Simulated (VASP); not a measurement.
These are PBEsol GGA + U (Dudarev), VASP's PBE PAW potentials (set 64) (plane waves; VASP 6.6.1) values and carry that method's errors.

VASP input:

### INCAR
```
SYSTEM = Nb2O5
PREC = Accurate
ENCUT = 400
EDIFF = 1E-6
NELM = 100
ALGO = Normal
LREAL = .FALSE.
LASPH = .TRUE.
ISMEAR = -1
SIGMA = 0.05
GGA = PS
LMAXMIX = 4
LWAVE = .FALSE.
LCHARG = .FALSE.
ISIF = 2
LDAU = .TRUE.
LDAUTYPE = 2
LDAUL = 2 -1
LDAUU = 7.0 0
LDAUJ = 0 0
```

### KPOINTS
```
Automatic
0
G
 5 5 4
0 0 0
```

### POSCAR
```
Nb2O5
6.8178210
  0.9587027879  -0.2844100776   0.0000000000
  0.9587027879   0.2844100776   0.0000000000
 -0.0086740324   0.0000000000   0.5923124118
Nb O
2 5
Direct
  0.8534800000   0.8534800000   0.9319400000
  0.1465200000   0.1465200000   0.0680600000
  0.8509600000   0.8509600000   0.4843700000
  0.1490400000   0.1490400000   0.5156300000
  0.0000000000   0.0000000000   0.0000000000
  0.6851000000   0.6851000000   0.0054300000
  0.3149000000   0.3149000000   0.9945700000
```

POTCAR, in this order: Nb_sv O (PBE.64 set). Program: vasp_std.

Output of the run:

### OSZICAR
```
       N       E                     dE             d eps       ncg     rms          rms(c)
DAV:   1     0.527993669674E+03    0.52799E+03   -0.27858E+04  2194   0.139E+03
DAV:   2    -0.314121645750E+02   -0.55941E+03   -0.55029E+03  3162   0.528E+02
DAV:   3    -0.700611824831E+02   -0.38649E+02   -0.38552E+02  3212   0.127E+02
DAV:   4    -0.731525542068E+02   -0.30914E+01   -0.30892E+01  3812   0.322E+01
DAV:   5    -0.732517746414E+02   -0.99220E-01   -0.99214E-01  3500   0.408E+00    0.234E+01
DAV:   6    -0.564781507741E+02    0.16774E+02   -0.99441E+01  3315   0.636E+01    0.870E+00
DAV:   7    -0.564301239863E+02    0.48027E-01   -0.73927E+00  3538   0.146E+01    0.494E+00
DAV:   8    -0.564047225246E+02    0.25401E-01   -0.75070E-01  3492   0.627E+00    0.240E+00
DAV:   9    -0.564227645086E+02   -0.18042E-01   -0.16385E-01  3420   0.317E+00    0.618E-01
DAV:  10    -0.564242798408E+02   -0.15153E-02   -0.22848E-02  3596   0.979E-01    0.266E-01
DAV:  11    -0.564254301398E+02   -0.11503E-02   -0.35690E-03  3300   0.476E-01    0.622E-02
DAV:  12    -0.564256249104E+02   -0.19477E-03   -0.54956E-04  3444   0.196E-01    0.338E-02
DAV:  13    -0.564256984742E+02   -0.73564E-04   -0.12635E-04  3212   0.854E-02    0.204E-02
DAV:  14    -0.564257173272E+02   -0.18853E-04   -0.65228E-05  3324   0.501E-02    0.770E-03
DAV:  15    -0.564257181073E+02   -0.78010E-06   -0.67253E-06  2564   0.177E-02
   1 F= -.56425718E+02 E0= -.56425718E+02  d E =-.459261E-11
```

File OUTCAR:
```
------------------------ aborting loop because EDIFF is reached ----------------------------------------
  FORCE on cell =-STRESS in cart. coord.  units (eV):
  Direction    XX          YY          ZZ          XY          YZ          ZX
  --------------------------------------------------------------------------------------
  Total       -5.5357331     -3.8498801     -4.7115908      0.0000000      0.0000000      0.2409262
  in kB      -86.6441297    -60.2575130    -73.7448268      0.0000000      0.0000000      3.7709267
  external PRESSURE =     -73.5488232 kB  Pullay stress =       0.0000000 kB
  volume of cell :      102.36
      direct lattice vectors                 reciprocal lattice vectors
     6.536264000 -1.939057000  0.000000000     0.076496298 -0.257857299  0.001120239
     6.536264000  1.939057000  0.000000000     0.076496298  0.257857299  0.001120239
    -0.059138000  0.000000000  4.038280000     0.000000000  0.000000000  0.247630179
 POSITION                                       TOTAL-FORCE (eV/Angst)
 -----------------------------------------------------------------------------------
     11.10203      0.00000      3.76343        -0.423666      0.000000      1.445236
      1.91136      0.00000      0.27485         0.423666      0.000000     -1.445236
     11.09555      0.00000      1.95602         0.035157      0.000000     -1.151755
      1.91784      0.00000      2.08226        -0.035157      0.000000      1.151755
      0.00000      0.00000      0.00000        -0.000000      0.000000      0.000000
      8.95567      0.00000      0.02193         0.152134      0.000000      0.040700
      4.05772      0.00000      4.01635        -0.152134      0.000000     -0.040700
 -----------------------------------------------------------------------------------
    total drift:                                0.000000      0.000000     -0.000000
  FREE ENERGIE OF THE ION-ELECTRON SYSTEM (eV)
  ---------------------------------------------------
  free  energy   TOTEN  =       -56.4257181073 eV

  energy  without entropy=      -56.4257181073  energy(sigma->0) =      -56.42571811
```
(Selected blocks of OUTCAR.)

At this cut-off the stress carries a Pulay error, which pulls relaxed volumes low.

The structure comes from a computed database's Nb2O5 entry; how it stands against other phases isn't given here. The cell was not relaxed at this level. The run is one of a series of settings (LDAU = .TRUE., LDAUJ = 0 0, LDAUL = 2 -1, LDAUTYPE = 2, LDAUU = 7.0 0 against the base run), some of them coarse on purpose.
